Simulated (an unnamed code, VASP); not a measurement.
**LiV: VASP beside the unnamed code**

Contents of INCAR:

```
PREC = Accurate
ENCUT = 600
EDIFF = 1E-6
ISMEAR = -1
SIGMA = 0.0145
LREAL = False
LASPH = True
NELM = 60
ALGO = Fast
ISIF = 3
LWAVE = False
LCHARG = False
GGA = PE
IBRION = 2
NSW = 60
EDIFFG = -0.01
```

Contents of KPOINTS:

```
Automatic mesh
0
Gamma
  6 6 6
```

File POSCAR:

```
LiV
1.0
    0.0000000000      2.3853890000      2.3853890000
    2.3853890000      0.0000000000      2.3853890000
    2.3853890000      2.3853890000      0.0000000000
Li V
1 1
Direct
    0.5000000000      0.5000000000      0.5000000000
    0.0000000000      0.0000000000      0.0000000000
```

Input for the unnamed code:

```yaml
crystal:
  lattice:
    - [0.0, 2.385389, 2.385389]
    - [2.385389, 0.0, 2.385389]
    - [2.385389, 2.385389, 0.0]
  atoms:
    - { symbol: Li, position: [0.5, 0.5, 0.5] }
    - { symbol: V, position: [0.0, 0.0, 0.0] }
  symmetry: { tolerance: 0.0003 }
kpoints:
  mp_grid: { grid: [6, 6, 6], shift: [0, 0, 0] }
magnetization:
  spin_polarized: false
scf:
  occupations: { method: fermi_dirac, width: 0.0145 }
hamiltonian:
  pseudopotentials: { kind: paw }
  xc: pbe
basis:
  ecutwfc: 420
output:
  forces: true
  stress: true
  eigenvalues: true
relax:
  max_steps: 40
  cell: {}
```

The cell was built by a generator and needn't be a form met in nature.

Alike in both runs: task relaxation of cell and atoms; functional PBE; k mesh 6 × 6 × 6; occupations fermi-dirac, width 0.0145 eV; no spin polarisation.

```csv
,VASP,unnamed code
version,VASP 6.6.1,unnamed code
potentials or method,"VASP PAW PBE potentials, release 64 (Li_sv, V_sv)",PAW plane waves
plane-wave cutoff (eV),600,420
valence electrons in the cell,16,16
```

```tsv
	VASP	unnamed code	unnamed code less VASP
gap on the k mesh at the Fermi level, each at its own relaxed structure (eV)	none	none	-
relaxed volume (Å³/atom)	14.00	13.98	-0.013
relaxed cell length with the largest relative difference (Å)	3.408	3.407	-0.0010
energy change over the relaxation (meV/atom)	-3	-3	+0.1
```

A gap of «none» marks a metal or a gap that the smearing closes.

Caveats: the k mesh is coarse (spacing up to 0.38 Å⁻¹), so the values aren't converged; the cutoff is under 1.25 times the usual one of these potentials, so pressure, stress and relaxed cells hold a basis-set (Pulay) error (VASP).

How long it took:

|  | VASP | unnamed code |
| --- | --- | --- |
| wall time | not given | 1.9 s |
| run on | 1 core | 1 thread |
| processor | Intel Xeon Platinum 8259CL (Skylake/Cascade Lake) | Intel Xeon Platinum 8488C (Sapphire Rapids) |
| launch command | `mpirun -np 1 vasp_std > vasp.out` | `dft run input.yaml --threads 1 --pin off --max-ram 2560MiB --backend cpu --events-out ev --progress --plain --runs-dir out` |

Each time is that of a single run on a host shared with other jobs, which can slow it. The unnamed code's time covers its whole relaxation, of 4 steps. The unnamed code was a development build. These times show the scale of the cost.
